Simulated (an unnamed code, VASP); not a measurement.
**Cross-check of ZrSeS between VASP and the unnamed code**

Wanted: the spread between two codes on one cell, functional and k mesh. The cell is taken from a series of runs on this material, whose earlier steps may have relaxed, scaled, displaced or heated it; both programs get it as it stands.

Main program and level: unnamed code; plane waves, with VASP 6.6.1 beside it; PBEsol.

## 1. Starting point

The cell holds 3 atoms: 1 Zr, 1 S and 1 Se. Its edges and angles: a = 3.796 Å, b = 3.796 Å, c = 30.000 Å, α = 90.0°, β = 90.0°, γ = 120.0°. Vacuum lies along c.

Coordinates:

```xyz
3
Lattice="3.7959 0.0000 0.0000 -1.8979 3.2873 0.0000 0.0000 0.0000 30.0000" Properties=species:S:1:pos:R:3
Zr    0.0000    0.0000   10.0511
S     0.0000    2.1916   11.3829
Se    1.8979    1.0958    8.4660
```

## 2. VASP: zone-centre phonons, PBEsol, pair 1

Second derivatives magnify differences that forces hide, and they need a tight electronic threshold.

Lines of VASP's logs that name or quote its potential files are left out.

Input file INCAR:

```
SYSTEM = ZrSeS
PREC = Accurate
ENCUT = 500
EDIFF = 1E-08
NELM = 120
ISMEAR = 0
SIGMA = 0.01
LREAL = .FALSE.
ALGO = Normal
GGA = PS
NBANDS = 18
LASPH = .TRUE.
LORBIT = 11
LWAVE = .FALSE.
LCHARG = .FALSE.
ISIF = 2
IBRION = 8
GGA_COMPAT = .FALSE.
EFERMI = MIDGAP
NELMDL = -8
KPAR = 2
```

Input file POSCAR:

```
ZrSeS
1.0
    3.7958941755      0.0000000000      0.0000000000
   -1.8979470878      3.2873407861      0.0000000000
    0.0000000000      0.0000000000     30.0000000000
Zr S Se
1 1 1
Direct
    0.0000000000      0.0000000000      0.3350367543
    0.3333333333      0.6666666667      0.3794306741
    0.6666666667      0.3333333333      0.2821992384
```

Input file KPOINTS:

```
Automatic mesh
0
Gamma
12 12 1
0 0 0
```

The projector-augmented-wave data sets are Zr_sv, S and Se (PBE family, release 64).

On the command line:

```bash
$ mpirun -np 2 vasp_std
```

Numbers of over 12 decimals in the logs are rounded to 6 here.

What it wrote:

```text
[banner, memory and clock lines left out]
running    2 mpi-ranks, on    1 nodes
 distrk:  each k-point on    1 cores,    2 groups
 distr:  one band on    1 cores,    1 groups

 POSCAR found type information on POSCAR ZrS Se
 POSCAR found :  3 types and       3 ions
|                                                                             |
|               ----> ADVICE to this user running VASP <----                  |
|                                                                             |
|     You enforced a specific xc type in the INCAR file but a different       |
|     [... a line on the potential file left out ...]
|     I HOPE YOU KNOW WHAT YOU ARE DOING!                                     |
|                                                                             |

 LDA part: xc-table for (Slater+PW92), standard interpolation
 POSCAR, INCAR and KPOINTS ok, starting setup
 FFT: planning ... GRIDC
 FFT: planning ... GRID_SOFT
 FFT: planning ... GRID
 WAVECAR not read
 entering main loop
       N       E                     dE             d eps       ncg     rms          rms(c)
DAV:   1     0.192511285876E+03    0.19251E+03   -0.93391E+03   828   0.924E+02
DAV:   2     0.226621547955E+01   -0.19025E+03   -0.18560E+03   942   0.216E+02
DAV:   3    -0.222697118283E+02   -0.24536E+02   -0.24475E+02  1158   0.764E+01
DAV:   4    -0.235231054289E+02   -0.12534E+01   -0.12510E+01  1030   0.142E+01
DAV:   5    -0.235618367713E+02   -0.38731E-01   -0.38717E-01  1062   0.254E+00
DAV:   6    -0.235625441920E+02   -0.70742E-03   -0.70728E-03  1006   0.383E-01
DAV:   7    -0.235625641245E+02   -0.19932E-04   -0.19932E-04  1080   0.552E-02
DAV:   8    -0.235625646750E+02   -0.55049E-06   -0.55040E-06  1016   0.967E-03    0.145E+01
DAV:   9    -0.216642199125E+02    0.18983E+01   -0.62545E+00   766   0.138E+01    0.633E+00
DAV:  10    -0.215933087910E+02    0.70911E-01   -0.60603E-01  1024   0.416E+00    0.247E+00
DAV:  11    -0.215896695175E+02    0.36393E-02   -0.68604E-02   904   0.160E+00    0.515E-01
DAV:  12    -0.215883870564E+02    0.12825E-02   -0.73767E-03   956   0.569E-01    0.302E-01
DAV:  13    -0.215876813696E+02    0.70569E-03   -0.18108E-03  1008   0.275E-01    0.124E-01
DAV:  14    -0.215876296960E+02    0.51674E-04   -0.22732E-04   918   0.867E-02    0.435E-02
[...]
DAV:  24    -0.215880992518E+02   -0.73769E-05   -0.28239E-07   824   0.119E-03    0.421E-04
DAV:  25    -0.215881024436E+02   -0.31918E-05   -0.74108E-08   866   0.664E-04    0.350E-04
DAV:  26    -0.215881035025E+02   -0.10589E-05   -0.12107E-08   776   0.283E-04    0.195E-04
DAV:  27    -0.215881042495E+02   -0.74700E-06   -0.63524E-09   732   0.248E-04    0.249E-04
DAV:  28    -0.215881044157E+02   -0.16619E-06   -0.17075E-10   736   0.124E-04    0.330E-05
DAV:  29    -0.215881044839E+02   -0.68242E-07    0.81070E-10   622   0.578E-05    0.508E-05
DAV:  30    -0.215881045005E+02   -0.16506E-07    0.10362E-09   576   0.296E-05    0.155E-05
DAV:  31    -0.215881045067E+02   -0.62669E-08    0.10488E-09   524   0.208E-05
   1 F= -.21588105E+02 E0= -.21588105E+02  d E =0.000000E+00
 Linear response reoptimize wavefunctions to high precision
DAV:   1    -0.215881045077E+02   -0.10114E-08    0.10593E-09   608   0.913E-06
DAV:   2    -0.215881045077E+02    0.16371E-10    0.10559E-09   478   0.278E-06
DAV:   3    -0.215881045077E+02   -0.90949E-11    0.10663E-09   466   0.132E-06
 Linear response DOF=           6
 Linear response progress:
  Degree of freedom:   1/  6
       N       E                     dE             d eps       ncg     rms          rms(c)
RMM:   1    -0.718060883712E+00   -0.71806E+00    0.30239E+00  2940   0.147E+01
RMM:   2    -0.665883614987E+00    0.52177E-01   -0.22104E-01  4270   0.289E+00    0.227E-01
RMM:   3    -0.668164197629E+00   -0.22806E-02   -0.39283E-02  5086   0.908E-01    0.951E-02
RMM:   4    -0.670616050253E+00   -0.24519E-02   -0.93678E-03  6514   0.333E-01    0.562E-02
RMM:   5    -0.670991609192E+00   -0.37556E-03   -0.59874E-04  6598   0.110E-01    0.230E-02
[...]
RMM:   1    -0.862317261862E+00   -0.86232E+00    0.31361E+00   756   0.149E+01
RMM:   2    -0.814230397739E+00    0.48087E-01   -0.20243E-01  1099   0.271E+00    0.242E-01
RMM:   3    -0.816296302475E+00   -0.20659E-02   -0.46121E-02  1338   0.887E-01    0.109E-01
RMM:   4    -0.819695186045E+00   -0.33989E-02   -0.12667E-02  1543   0.322E-01    0.809E-02
RMM:   5    -0.820075079288E+00   -0.37989E-03   -0.39469E-04  1680   0.809E-02    0.529E-02
RMM:   6    -0.820123496965E+00   -0.48418E-04   -0.10033E-04  1424   0.567E-02    0.122E-02
RMM:   7    -0.820115854809E+00    0.76422E-05   -0.36405E-05  1644   0.248E-02    0.664E-03
RMM:   8    -0.820112787134E+00    0.30677E-05   -0.14233E-05  1788   0.141E-02    0.232E-03
RMM:   9    -0.820107650801E+00    0.51363E-05   -0.10274E-05  1774   0.938E-03    0.126E-03
RMM:  10    -0.820112281454E+00   -0.46307E-05   -0.60755E-06  1713   0.556E-03    0.488E-04
RMM:  11    -0.820110730218E+00    0.15512E-05   -0.69517E-06  1696   0.387E-03    0.318E-04
RMM:  12    -0.820108206952E+00    0.25233E-05   -0.39472E-06  1664   0.299E-03    0.189E-04
RMM:  13    -0.820108607190E+00   -0.40024E-06   -0.44630E-06  1856   0.209E-03    0.105E-04
RMM:  14    -0.820107923152E+00    0.68404E-06   -0.59095E-06  1785   0.162E-03    0.769E-05
[...]
RMM:  10    -0.105078302201E+00   -0.47316E-06   -0.10527E-06  7055   0.869E-04    0.126E-04
RMM:  11    -0.105077929534E+00    0.37267E-06   -0.39490E-06  7131   0.442E-04    0.619E-05
RMM:  12    -0.105077873949E+00    0.55585E-07   -0.15796E-06  7170   0.230E-04    0.225E-05
RMM:  13    -0.105077883801E+00   -0.98523E-08   -0.13037E-06  7293   0.119E-04    0.147E-05
RMM:  14    -0.105077899056E+00   -0.15255E-07   -0.39613E-07  7239   0.603E-05    0.850E-06
RMM:  15    -0.105077920093E+00   -0.21038E-07   -0.30434E-07  7074   0.323E-05    0.166E-06
RMM:  16    -0.105077916800E+00    0.32935E-08   -0.88611E-08  7043   0.176E-05    0.174E-06
 first order change of Fermi-energy  -0.21840E-01
 force on displaced ion       2 direction 1 :  -4.687   0.001   0.001
 Linear response progress:
  Degree of freedom:   4/  6
       N       E                     dE             d eps       ncg     rms          rms(c)
RMM:   1    -0.150353061712E+00   -0.15035E+00   -0.98749E-02  1725   0.169E+00
RMM:   2    -0.138310914019E+00    0.12042E-01   -0.12853E-02  1346   0.529E-01    0.207E-01
RMM:   3    -0.138415607315E+00   -0.10469E-03   -0.97519E-04  1240   0.166E-01    0.127E-01
RMM:   4    -0.138524461728E+00   -0.10885E-03   -0.21598E-04  1440   0.704E-02    0.509E-02
RMM:   5    -0.138569329782E+00   -0.44868E-04   -0.54826E-05  1511   0.334E-02    0.135E-02
RMM:   6    -0.138521125353E+00    0.48204E-04   -0.14739E-05  1553   0.155E-02    0.517E-03
RMM:   7    -0.138513616187E+00    0.75092E-05   -0.47594E-06  1634   0.745E-03    0.189E-03
RMM:   8    -0.138516669013E+00   -0.30528E-05   -0.68584E-06  1613   0.377E-03    0.743E-04
RMM:   9    -0.138515022237E+00    0.16468E-05   -0.53249E-07  1646   0.192E-03    0.403E-04
RMM:  10    -0.138512263935E+00    0.27583E-05    0.10844E-06  1560   0.124E-03    0.253E-04
RMM:  11    -0.138510515138E+00    0.17488E-05    0.25077E-06  1611   0.754E-04    0.171E-04
RMM:  12    -0.138508394524E+00    0.21206E-05   -0.66577E-07  1498   0.646E-04    0.142E-04
RMM:  13    -0.138507958000E+00    0.43652E-06    0.67631E-07  1560   0.451E-04    0.360E-05
RMM:  14    -0.138507872018E+00    0.85982E-07    0.62930E-07  1679   0.225E-04    0.268E-05
RMM:  15    -0.138507898085E+00   -0.26068E-07    0.10972E-06  1563   0.165E-04    0.155E-05
RMM:  16    -0.138507828780E+00    0.69306E-07    0.72954E-07  1616   0.105E-04    0.189E-05
RMM:  17    -0.138507801753E+00    0.27027E-07    0.18098E-07  1589   0.704E-05    0.541E-06
RMM:  18    -0.138507807755E+00   -0.60017E-08    0.19875E-07  1697   0.358E-05    0.459E-06
RMM:  19    -0.138507780812E+00    0.26943E-07    0.35026E-07  1483   0.277E-05    0.211E-06
RMM:  20    -0.138507779817E+00    0.99458E-09    0.72835E-08  1657   0.128E-05    0.120E-06
 first order change of Fermi-energy  -0.12326E+01
 force on displaced ion       2 direction 3 :   0.000  -0.000  -7.968
 Linear response progress:
  Degree of freedom:   5/  6
       N       E                     dE             d eps       ncg     rms          rms(c)
RMM:   1    -0.860479854679E-01   -0.86048E-01   -0.21020E-02  6820   0.124E+00
RMM:   2    -0.795208595026E-01    0.65271E-02   -0.79468E-03  5244   0.380E-01    0.899E-02
RMM:   3    -0.798639077845E-01   -0.34305E-03   -0.11097E-03  5731   0.130E-01    0.522E-02
RMM:   4    -0.802845028324E-01   -0.42060E-03   -0.33561E-04  5609   0.811E-02    0.993E-03
RMM:   5    -0.802681395623E-01    0.16363E-04   -0.10726E-04  6243   0.331E-02    0.608E-03
RMM:   6    -0.802730066860E-01   -0.48671E-05   -0.21548E-05  6610   0.146E-02    0.330E-03
RMM:   7    -0.802845160977E-01   -0.11509E-04   -0.33126E-06  6844   0.657E-03    0.209E-03
RMM:   8    -0.802881625531E-01   -0.36465E-05   -0.75892E-06  6703   0.351E-03    0.463E-04
RMM:   9    -0.802901965383E-01   -0.20340E-05    0.46690E-06  6947   0.177E-03    0.290E-04
RMM:  10    -0.802902386651E-01   -0.42127E-07   -0.18186E-06  7104   0.877E-04    0.847E-05
RMM:  11    -0.802903928442E-01   -0.15418E-06    0.12969E-06  7160   0.449E-04    0.789E-05
RMM:  12    -0.802904046416E-01   -0.11797E-07   -0.73373E-07  6922   0.244E-04    0.483E-05
RMM:  13    -0.802903419454E-01    0.62696E-07    0.37850E-07  7018   0.136E-04    0.157E-05
RMM:  14    -0.802903695149E-01   -0.27570E-07   -0.26023E-07  7165   0.758E-05    0.103E-05
RMM:  15    -0.802903681882E-01    0.13267E-08    0.75686E-08  7280   0.398E-05    0.113E-05
 first order change of Fermi-energy  -0.20997E+00
 force on displaced ion       3 direction 1 :  -3.456  -0.001  -0.001
 Linear response progress:
  Degree of freedom:   6/  6
       N       E                     dE             d eps       ncg     rms          rms(c)
RMM:   1    -0.122818678127E+00   -0.12282E+00   -0.10097E-02  1717   0.124E+00
RMM:   2    -0.115898548328E+00    0.69201E-02   -0.71976E-03  1345   0.370E-01    0.148E-01
RMM:   3    -0.115980192874E+00   -0.81645E-04   -0.77373E-04  1380   0.125E-01    0.100E-01
RMM:   4    -0.116117596590E+00   -0.13740E-03   -0.28413E-04  1461   0.685E-02    0.249E-02
RMM:   5    -0.116146167229E+00   -0.28571E-04   -0.86373E-05  1593   0.346E-02    0.899E-03
RMM:   6    -0.116124655713E+00    0.21512E-04   -0.17960E-05  1628   0.152E-02    0.443E-03
RMM:   7    -0.116115735356E+00    0.89204E-05   -0.56523E-06  1589   0.862E-03    0.960E-04
RMM:   8    -0.116118471423E+00   -0.27361E-05   -0.79623E-06  1654   0.416E-03    0.838E-04
RMM:   9    -0.116118487080E+00   -0.15657E-07    0.20382E-06  1673   0.219E-03    0.453E-04
RMM:  10    -0.116118443162E+00    0.43918E-07    0.28588E-06  1695   0.114E-03    0.236E-04
RMM:  11    -0.116117682491E+00    0.76067E-06    0.65847E-07  1679   0.613E-04    0.633E-05
RMM:  12    -0.116117599323E+00    0.83168E-07   -0.34864E-07  1635   0.348E-04    0.809E-05
RMM:  13    -0.116117388293E+00    0.21103E-06    0.61451E-08  1558   0.235E-04    0.441E-05
RMM:  14    -0.116117425868E+00   -0.37575E-07   -0.13589E-07  1703   0.138E-04    0.301E-05
RMM:  15    -0.116117419930E+00    0.59384E-08   -0.21238E-07  1648   0.766E-05    0.155E-05
RMM:  16    -0.116117467610E+00   -0.47680E-07   -0.87044E-08  1707   0.435E-05    0.683E-06
RMM:  17    -0.116117499713E+00   -0.32103E-07    0.66677E-09  1505   0.337E-05    0.837E-06
RMM:  18    -0.116117515127E+00   -0.15414E-07   -0.16573E-08  1668   0.178E-05    0.504E-06
RMM:  19    -0.116117523908E+00   -0.87810E-08   -0.60524E-09  1513   0.115E-05    0.257E-06
 first order change of Fermi-energy  -0.43036E+00
 force on displaced ion       3 direction 3 :  -0.000   0.000  -8.407
 Linear response finished
```

Parts of OUTCAR (step 2):

```text
ion  position               nearest neighbor table
   1  0.000  0.000  0.335-   2 2.56   2 2.56   2 2.56   3 2.70   3 2.70   3 2.70
   2  0.333  0.667  0.379-   1 2.56   1 2.56   1 2.56
   3  0.667  0.333  0.282-   1 2.70   1 2.70   1 2.70

  LATTYP: Found a hexagonal cell.
 ALAT       =     3.7958941755
 C/A-ratio  =     7.9032761750

 Subroutine GETGRP returns: Found  6 space group operations
 (whereof  6 operations were pure point group operations)

The static configuration has the point symmetry C_3v.

 Found     19 irreducible k-points:

   k-points           NKPTS =     19   k-points in BZ     NKDIM =     19   number of bands    NBANDS=     18

   dimension x,y,z NGX =    28 NGY =   28 NGZ =  224
   dimension x,y,z NGXF=    56 NGYF=   56 NGZF=  448

   ENCUT  =  500.0 eV  36.75 Ry    6.06 a.u.   6.92  6.92 54.70*2*pi/ulx,y,z

   NELECT =      24.0000    total number of electrons

 k-points in reciprocal lattice and weights: Automatic mesh
   0.00000000  0.00000000  0.00000000       0.007
   0.08333333 -0.00000000  0.00000000       0.042
   0.16666667  0.00000000  0.00000000       0.042
   0.25000000  0.00000000  0.00000000       0.042
   0.33333333 -0.00000000  0.00000000       0.042
   0.41666667 -0.00000000  0.00000000       0.042
   0.50000000  0.00000000  0.00000000       0.021
   0.08333333  0.08333333  0.00000000       0.042
   0.16666667  0.08333333  0.00000000       0.083
[...]
0.33333333  0.25000000  0.00000000       0.083
   0.33333333  0.33333333  0.00000000       0.014

 average (electrostatic) potential at core
       1 -87.9294       2 -94.7468       3 -60.9782

  Total       -1.7633132     -1.7633132      0.0409235      0.0000000      0.0000000      0.0000000
  in kB       -7.5467502     -7.5467502      0.1751472      0.0000000      0.0000000      0.0000000
  external PRESSURE =      -4.9727844 kB  Pullay stress =       0.0000000 kB

  energy-cutoff  :      500.00
  volume of cell :      374.35
      direct lattice vectors                 reciprocal lattice vectors
     3.795894175  0.000000000  0.000000000     0.263442539  0.152098621  0.000000000
    -1.897947088  3.287340786  0.000000000     0.000000000  0.304197242  0.000000000
     0.000000000  0.000000000 30.000000000     0.000000000  0.000000000  0.033333333

 POSITION                                       TOTAL-FORCE (eV/Angst)
 -----------------------------------------------------------------------------------
      0.00000      0.00000     10.05110        -0.000000     -0.000000      0.006532
     -0.00000      2.19156     11.38292        -0.000000      0.000000      0.016846
      1.89795      1.09578      8.46598         0.000000      0.000000     -0.023379
 -----------------------------------------------------------------------------------
    total drift:                               -0.000000      0.000000      0.000019

 Eigenvectors and eigenvalues of the dynamical matrix
 ----------------------------------------------------

   1 f  =    8.937810 THz    56.157917 2PiTHz  298.133253 cm-1    36.963796 meV
             X         Y         Z           dx          dy          dz
      0.000000  0.000000 10.051103     0.000000   -0.000000   -0.567938
     -0.000000  2.191561 11.382920     0.000000    0.000000    0.818257
      1.897947  1.095780  8.465977    -0.000000    0.000000    0.088891

   2 f  =    6.535557 THz    41.064119 2PiTHz  218.002731 cm-1    27.028882 meV
             X         Y         Z           dx          dy          dz
      0.000000  0.000000 10.051103     0.101082   -0.209045   -0.000000
     -0.000000  2.191561 11.382920    -0.397729    0.822530   -0.000000
      1.897947  1.095780  8.465977     0.145256   -0.300399   -0.000000

   3 f  =    6.535557 THz    41.064119 2PiTHz  218.002731 cm-1    27.028882 meV
             X         Y         Z           dx          dy          dz
      0.000000  0.000000 10.051103    -0.209045   -0.101082    0.000000
     -0.000000  2.191561 11.382920     0.822530    0.397729   -0.000000
      1.897947  1.095780  8.465977    -0.300399   -0.145256    0.000000

   4 f  =    6.494933 THz    40.808868 2PiTHz  216.647649 cm-1    26.860873 meV
             X         Y         Z           dx          dy          dz
      0.000000  0.000000 10.051103    -0.000000   -0.000000    0.475747
     -0.000000  2.191561 11.382920     0.000000   -0.000000    0.414486
      1.897947  1.095780  8.465977    -0.000000    0.000000   -0.775800

   5 f  =    3.464900 THz    21.770607 2PiTHz  115.576612 cm-1    14.329667 meV
             X         Y         Z           dx          dy          dz
      0.000000  0.000000 10.051103    -0.307537    0.636020   -0.000000
     -0.000000  2.191561 11.382920     0.033684   -0.069663   -0.000000
      1.897947  1.095780  8.465977     0.306244   -0.633346   -0.000000

   6 f  =    3.464900 THz    21.770607 2PiTHz  115.576612 cm-1    14.329667 meV
             X         Y         Z           dx          dy          dz
      0.000000  0.000000 10.051103    -0.636020   -0.307537   -0.000000
     -0.000000  2.191561 11.382920     0.069663    0.033684    0.000000
      1.897947  1.095780  8.465977     0.633346    0.306244   -0.000000

   7 f/i=    0.001393 THz     0.008754 2PiTHz    0.046472 cm-1     0.005762 meV
             X         Y         Z           dx          dy          dz
      0.000000  0.000000 10.051103    -0.000000    0.000000    0.671648
     -0.000000  2.191561 11.382920    -0.000000    0.000000    0.398317
      1.897947  1.095780  8.465977    -0.000000    0.000000    0.624686

   8 f/i=    0.014777 THz     0.092847 2PiTHz    0.492912 cm-1     0.061113 meV
             X         Y         Z           dx          dy          dz
      0.000000  0.000000 10.051103     0.473954    0.471540    0.000000
     -0.000000  2.191561 11.382920     0.282916    0.281475    0.000000
      1.897947  1.095780  8.465977     0.444837    0.442571    0.000000

   9 f/i=    0.014777 THz     0.092847 2PiTHz    0.492912 cm-1     0.061113 meV
             X         Y         Z           dx          dy          dz
      0.000000  0.000000 10.051103     0.471540   -0.473954    0.000000
     -0.000000  2.191561 11.382920     0.281475   -0.282916    0.000000
      1.897947  1.095780  8.465977     0.442571   -0.444837    0.000000

 ELASTIC MODULI CONTR FROM IONIC RELAXATION (kBar)
 Direction    XX          YY          ZZ          XY          YZ          ZX
 --------------------------------------------------------------------------------
 XX         -87.2070    -60.4625   -113.6910      0.0000     39.8813     -0.0000
 YY         -60.4625    -87.2070   -113.6910      0.0000    -39.8813      0.0000
 ZZ        -113.6910   -113.6910   -178.8808      0.0000     -0.0000      0.0000
 XY           0.0000      0.0000      0.0000    -13.3723      0.0000     36.1624
 YZ          39.8813    -39.8813     -0.0000      0.0000   -128.2031      0.0000
 ZX          -0.0000      0.0000      0.0000     36.1624      0.0000   -104.3219
 --------------------------------------------------------------------------------
```

[end of part 1 of 2]

[Lines on the potential files, build, host, timing and source positions are cut from VASP's logs without a mark.]

[Logs are printed without paths, hosts, clocks, repeated set-up lines and the standing remarks that a program may print on its own settings, such as how far it seeks lower states.]

[Hosts, paths, dates, database ids (printed as entryN), source tags and the programs' standing remarks are cut or masked in the printed files.]

[VASP runs that did not converge can be left out without a line of their own.]
